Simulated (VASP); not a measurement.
# LaSb (F-43m) in VASP: further runs

LaSb is run at these levels: r2SCAN; tasks: single point.

All numbers are computed with VASP 6.6.1; they aren't measurements. Logs are shortened: lines on timing, memory, paths and dates and some standing lists are left out, and cuts for length are marked.

## (1) The cell of the first run

Symmetry: F-43m, No. 216, cubic system. The conventional cell has a = 7.274 Å, b = 7.274 Å, c = 7.274 Å, α = 90.00°, β = 90.00°, γ = 90.00°. Within 4.1 Å of La (site symmetry -43m) lie 4 Sb at 3.15 Å. Sb (site symmetry -43m) has 4 La at 3.15 Å within 4.1 Å.

## (2) Single point, r2SCAN

The input, POSCAR:

```
LaSb
1.0
    0.0000000000      3.6369723340      3.6369723340
    3.6369723340      0.0000000000      3.6369723340
    3.6369723340      3.6369723340      0.0000000000
La Sb
1 1
Direct
    0.0000000000      0.0000000000      0.0000000000
    0.2500000000      0.2500000000      0.2500000000
```

The input, INCAR.step1:

```
PREC = Accurate
ENCUT = 550
ISMEAR = 0
SIGMA = 0.01
LREAL = False
LASPH = True
NELM = 200
NBANDS = 15
GGA = PE
ALGO = Normal
EDIFF = 1E-5
LWAVE = True
LCHARG = False
GGA_COMPAT = False
LMAXMIX = 6
```

The input, INCAR.step2:

```
PREC = Accurate
ENCUT = 550
EDIFF = 1E-6
ISMEAR = 0
SIGMA = 0.01
LREAL = False
LASPH = True
NELM = 200
ALGO = Normal
ISIF = 2
LWAVE = False
LCHARG = False
METAGGA = R2SCAN
LMIXTAU = True
NBANDS = 15
ISTART = 1
GGA_COMPAT = False
LMAXMIX = 6
```

The input, KPOINTS:

```
Automatic mesh
0
Gamma
  6 6 6
```

Potentials or basis: VASP PAW PBE potentials, release 64 (La, Sb).

Run with:

```bash
> cat potpaw_PBE.64/La/POTCAR potpaw_PBE.64/Sb/POTCAR > POTCAR
> cp INCAR.step1 INCAR
> mpirun -np 1 vasp_std > vasp.out
> cp INCAR.step2 INCAR
> mpirun -np 1 vasp_std > vasp.out
```

OUTCAR:

```text
PREC = Accurate
   ENCUT = 550
   EDIFF = 1E-6
   ISMEAR = 0
   LREAL = False
   LASPH = True
   NELM = 200
   ISIF = 2
   METAGGA = R2SCAN
   ISTART = 1

 ion  position               nearest neighbor table
   1  0.000  0.000  0.000-   2 3.15   2 3.15   2 3.15   2 3.15
   2  0.250  0.250  0.250-   1 3.15   1 3.15   1 3.15   1 3.15

  LATTYP: Found a face centered cubic cell.
 ALAT       =     7.2739446680

  Lattice vectors:

 A1 = (   0.0000000000,   3.6369723340,   3.6369723340)
 A2 = (   3.6369723340,   0.0000000000,   3.6369723340)
 A3 = (   3.6369723340,   3.6369723340,   0.0000000000)

Analysis of symmetry for initial positions (statically):
=====================================================================
 Subroutine PRICEL returns:
 Original cell was already a primitive cell.

 Routine SETGRP: Setting up the symmetry group for a
 face centered cubic supercell.

 Subroutine GETGRP returns: Found 24 space group operations
 (whereof 24 operations were pure point group operations)
 out of a pool of 48 trial point group operations.

The static configuration has the point symmetry T_d .

Analysis of symmetry for dynamics (positions and initial velocities):
=====================================================================
 Subroutine PRICEL returns:
 Original cell was already a primitive cell.

 Routine SETGRP: Setting up the symmetry group for a
 face centered cubic supercell.

 Subroutine GETGRP returns: Found 24 space group operations
 (whereof 24 operations were pure point group operations)
 out of a pool of 48 trial point group operations.

The dynamic configuration has the point symmetry T_d .

 Subroutine INISYM returns: Found 24 space group operations
 (whereof 24 operations are pure point group operations),
 and found     1 'primitive' translations

----------------------------------------------------------------------------------------

                                     Primitive cell

  volume of cell :      96.2166

  direct lattice vectors                    reciprocal lattice vectors
     0.000000000  3.636972334  3.636972334    -0.137476987  0.137476987  0.137476987
     3.636972334  0.000000000  3.636972334     0.137476987 -0.137476987  0.137476987
     3.636972334  3.636972334  0.000000000     0.137476987  0.137476987 -0.137476987

  length of vectors
     5.143455601  5.143455601  5.143455601     0.238117127  0.238117127  0.238117127

  position of ions in fractional coordinates (direct lattice)
     0.000000000  0.000000000  0.000000000
     0.250000000  0.250000000  0.250000000

  ion indices of the primitive-cell ions
   primitive index   ion index
                 1           1
                 2           2

----------------------------------------------------------------------------------------

 KPOINTS: Automatic mesh

Automatic generation of k-mesh.
 Grid dimensions read from file:
 generate k-points for:    6    6    6

 Generating k-lattice:

  Cartesian coordinates                     Fractional coordinates (reciprocal lattice)
    -0.022912831  0.022912831  0.022912831     0.166666667  0.000000000  0.000000000
     0.022912831 -0.022912831  0.022912831     0.000000000  0.166666667  0.000000000
     0.022912831  0.022912831 -0.022912831     0.000000000  0.000000000  0.166666667

  Length of vectors
     0.039686188  0.039686188  0.039686188

  Shift w.r.t. Gamma in fractional coordinates (k-lattice)
     0.000000000  0.000000000  0.000000000

 Subroutine IBZKPT returns following result:
 ===========================================

 Found     16 irreducible k-points:

 Following reciprocal coordinates:
            Coordinates               Weight
  0.000000  0.000000  0.000000      1.000000
  0.166667  0.000000  0.000000      8.000000
  0.333333  0.000000  0.000000      8.000000
  0.500000  0.000000  0.000000      4.000000
  0.166667  0.166667  0.000000      6.000000
  0.333333  0.166667  0.000000     24.000000
[... 8 lines left out ...]
 -0.333333  0.333333  0.166667     24.000000
 -0.333333  0.500000  0.166667     12.000000
   k-points           NKPTS =     16   k-points in BZ     NKDIM =     16   number of bands    NBANDS=     15
   number of dos      NEDOS =    301   number of ions     NIONS =      2
   total plane-waves  NPLWV =  64000
   dimension x,y,z NGX =    40 NGY =   40 NGZ =   40
   dimension x,y,z NGXF=    80 NGYF=   80 NGZF=   80
   ions per type =               1   1
   NGX,Y,Z   is equivalent  to a cutoff of  12.93, 12.93, 12.93 a.u.
   NGXF,Y,Z  is equivalent  to a cutoff of  25.86, 25.86, 25.86 a.u.
 SYSTEM =  unknown system
   PREC   = accura    normal or accurate (medium, high low for compatibility)
   ISTART =      1    job   : 0-new  1-cont  2-samecut
   ICHARG =      0    charge: 1-file 2-atom 10-const
   ISPIN  =      1    spin polarized calculation?
   LNONCOLLINEAR =      F non collinear calculations
   LSORBIT =      F    spin-orbit coupling
   LASPH  =      T    aspherical Exc in radial PAW
   ENCUT  =  550.0 eV  40.42 Ry    6.36 a.u.   9.84  9.84  9.84*2*pi/ulx,y,z
   NELM   =    200;   NELMIN=  2; NELMDL=  0     # of ELM steps
   EDIFF  = 0.1E-05   stopping-criterion for ELM
   LREAL  =      F    real-space projection
   EDIFFG = 0.1E-04   stopping-criterion for IOM
   NSW    =      0    number of steps for IOM
   IBRION =     -1    ionic relax: 0-MD 1-quasi-New 2-CG
   NFREE  =      0    steps in history (QN), initial steepest desc. (CG)
   ISIF   =      2    stress and relaxation
   ISYM   =      2    0-nonsym 1-usesym 2-fastsym
   POTIM  = 0.5000    time-step for ionic-motion
   TEBEG  =    0.0;   TEEND  =   0.0 temperature during run
   PSTRESS=    0.0 pullay stress
   NELECT =      16.0000    total number of electrons
   NUPDOWN=      -1.0000    fix difference up-down
   EMIN   =  10.00;   EMAX   =-10.00  energy-range for DOS
   EFERMI =   0.00;   METHOD = LEGACY
   ISMEAR =     0;   SIGMA  =   0.01  broadening in eV -4-tet -1-fermi 0-gaus
   EFERMI_NEDOS =   21; number of points for ismear=-14 and -15
   IALGO  =     38    algorithm
   IMIX   =      4    mixing-type and parameters
     AMIX     =   0.40;   BMIX     =  1.00
     AMIX_MAG =   1.60;   BMIX_MAG =  1.00
  volume/ion in A,a.u.               =      48.11       324.65
  Fermi-wavevector in a.u.,A,eV,Ry     =   0.900254  1.701232 11.026929  0.810456
  Thomas-Fermi vector in A             =   2.023188
   LORBIT       =      0    0 simple, 1 ext, 2 COOP (PROOUT), +10 PAW based schemes
   METAGGA = R2SCAN    functional components
   LHFCALC =     F    Hartree Fock is set to
   AEXX    =    0.0000 exact exchange contribution
   IVDW    =     0    specifies the selected vdW correction
   LEPSILON=     F    determine dielectric tensor
   LRPA    =     F    only Hartree local field effects (RPA)
 non-spin polarized calculation
 Gauss-broadening in eV      SIGMA  =   0.01
  energy-cutoff  :      550.00
  volume of cell :       96.22
 maximum number of plane-waves:      2838
   NGX = 19   NGY = 19   NGZ = 19

 number of electron      16.0000000 magnetization

 Free energy of the ion-electron system (eV)
  ---------------------------------------------------
  ext. energy  EPLUGINS =         0.00000000
  ---------------------------------------------------
  free energy    TOTEN  =       -57.38004071 eV

  energy without entropy =      -57.38004071  energy(sigma->0) =      -57.38004071

 E-fermi :   3.2155     XC(G=0):  -8.1307

 val. band max:        3.1660107379   @ k =  -0.3333   0.5000   0.1667
 cond. band min:       4.7189869697   @ k =  -0.3333   0.5000   0.1667
 fundamental gap:      1.5529762318
 Fermi energy:         3.2155215137

 k-point     1 :       0.0000    0.0000    0.0000
  band No.  band energies     occupation
      1     -30.4370      2.00000
      2     -13.6575      2.00000
      3     -13.6575      2.00000
      4     -13.6575      2.00000
      5      -4.8643      2.00000
      6       2.2297      2.00000
      7       2.2297      2.00000
      8       2.2297      2.00000
      9       5.2217      0.00000
     10       5.8445      0.00000
     11       5.8445      0.00000
     12       5.8445      0.00000
     13       5.9425      0.00000
     14       5.9425      0.00000
     15       5.9425      0.00000

 k-point     2 :       0.1667    0.0000    0.0000
  band No.  band energies     occupation
      1     -30.4358      2.00000
      2     -13.6906      2.00000
      3     -13.6618      2.00000
      4     -13.6618      2.00000
      5      -4.7487      2.00000
      6       2.0454      2.00000
      7       2.3209      2.00000
      8       2.3209      2.00000
      9       5.4742      0.00000
     10       5.7419      0.00000
     11       5.7419      0.00000
     12       5.8328      0.00000
     13       5.9088      0.00000
     14       5.9088      0.00000
     15       5.9438      0.00000

 k-point     3 :       0.3333    0.0000    0.0000
  band No.  band energies     occupation
      1     -30.4332      2.00000
      2     -13.7553      2.00000
      3     -13.6702      2.00000
      4     -13.6701      2.00000
      5      -4.5208      2.00000
      6       1.9186      2.00000
      7       2.4877      2.00000
      8       2.4877      2.00000
      9       5.6290      0.00000
     10       5.6965      0.00000
     11       5.6965      0.00000
     12       5.8059      0.00000
     13       5.9101      0.00000
     14       5.9101      0.00000
     15       5.9462      0.00000

 k-point     4 :       0.5000    0.0000    0.0000
  band No.  band energies     occupation
      1     -30.4319      2.00000
      2     -13.7869      2.00000
      3     -13.6743      2.00000
      4     -13.6743      2.00000
      5      -4.4095      2.00000
      6       1.9684      2.00000
      7       2.5590      2.00000
      8       2.5590      2.00000
      9       5.6138      0.00000
     10       5.7362      0.00000
     11       5.7401      0.00000
     12       5.7401      0.00000
     13       5.9142      0.00000
     14       5.9142      0.00000
     15       5.9474      0.00000
[... 163 lines left out ...]
 k-point    14 :       0.5000    0.3333    0.1667
  band No.  band energies     occupation
      1     -30.4315      2.00000
      2     -13.7665      2.00000
      3     -13.6999      2.00000
      4     -13.6830      2.00000
      5      -4.3660      2.00000
      6       1.8568      2.00000
      7       2.5306      2.00000
      8       2.8311      2.00000
      9       5.1353      0.00000
     10       5.6471      0.00000
     11       5.7967      0.00000
     12       5.8352      0.00000
     13       5.8860      0.00000
     14       5.9295      0.00000
     15       5.9923      0.00000

 k-point    15 :      -0.3333    0.3333    0.1667
  band No.  band energies     occupation
      1     -30.4306      2.00000
      2     -13.7774      2.00000
      3     -13.7099      2.00000
      4     -13.6889      2.00000
      5      -4.2907      2.00000
      6       2.1612      2.00000
      7       2.2746      2.00000
      8       2.9694      2.00000
      9       4.9276      0.00000
     10       5.6666      0.00000
     11       5.7780      0.00000
     12       5.8293      0.00000
     13       5.8860      0.00000
     14       5.9278      0.00000
     15       5.9892      0.00000

 k-point    16 :      -0.3333    0.5000    0.1667
  band No.  band energies     occupation
      1     -30.4302      2.00000
      2     -13.7830      2.00000
      3     -13.7084      2.00000
      4     -13.6979      2.00000
      5      -4.2521      2.00000
      6       1.8303      2.00000
      7       2.6439      2.00000
      8       3.1660      2.00000
      9       4.7190      0.00000
     10       5.6569      0.00000
     11       5.7790      0.00000
     12       5.8333      0.00000
     13       5.8732      0.00000
     14       5.9389      0.00000
     15       6.0032      0.00000

------------------------ aborting loop because EDIFF is reached ----------------------------------------

  FORCE on cell =-STRESS in cart. coord.  units (eV):
  Direction    XX          YY          ZZ          XY          YZ          ZX
  --------------------------------------------------------------------------------------
  -------------------------------------------------------------------------------------
  Total        0.0082140      0.0082140      0.0082140      0.0000000      0.0000000     -0.0000000
  in kB        0.1367774      0.1367774      0.1367774      0.0000000      0.0000000     -0.0000000
  external PRESSURE =       0.1367774 kB  Pullay stress =       0.0000000 kB

 VOLUME and BASIS-vectors are now :
 -----------------------------------------------------------------------------
  energy-cutoff  :      550.00
  volume of cell :       96.22
      direct lattice vectors                 reciprocal lattice vectors
     0.000000000  3.636972334  3.636972334    -0.137476987  0.137476987  0.137476987
     3.636972334  0.000000000  3.636972334     0.137476987 -0.137476987  0.137476987
     3.636972334  3.636972334  0.000000000     0.137476987  0.137476987 -0.137476987

 POSITION                                       TOTAL-FORCE (eV/Angst)
 -----------------------------------------------------------------------------------
      0.00000      0.00000      0.00000         0.000000      0.000000      0.000000
      1.81849      1.81849      1.81849        -0.000000     -0.000000     -0.000000
 -----------------------------------------------------------------------------------
    total drift:                                0.000000      0.000000      0.000000

  FREE ENERGIE OF THE ION-ELECTRON SYSTEM (eV)
  ---------------------------------------------------
  free  energy   TOTEN  =       -57.3800407124 eV

  energy  without entropy=      -57.3800407124  energy(sigma->0) =      -57.38004071
```

Wall time 4.9 min (1 thread of Intel Xeon 8259CL, shared host); peak memory 0.29 GiB.

Results:

```yaml
Free_energy: -57.3800 eV
Pressure: 0.0 GPa
Band_gap_on_the_k_mesh: 1.55 eV
```

Levels at points of the mesh, in eV from the valence-band top:
| k point | band 6 | band 7 | band 8 | band 9 | band 10 | band 11 |
| --- | --- | --- | --- | --- | --- | --- |
| (0.00, 0.00, 0.00) | -0.94 | -0.94 | -0.94 | 2.06 | 2.68 | 2.68 |
| (0.50, 0.00, 0.00) | -1.20 | -0.61 | -0.61 | 2.45 | 2.57 | 2.57 |
| (0.50, 0.50, 0.00) | -1.67 | -0.01 | -0.01 | 1.61 | 2.52 | 2.63 |

Caveat: the structure was generated, so it needn't be the stable form of LaSb; the PAW data sets were made with another functional, which shifts forces and pressure a little; spin-orbit coupling is left out, which moves the levels of the heavy elements. A k mesh can miss the band edges.

[end of part 1 of 2]
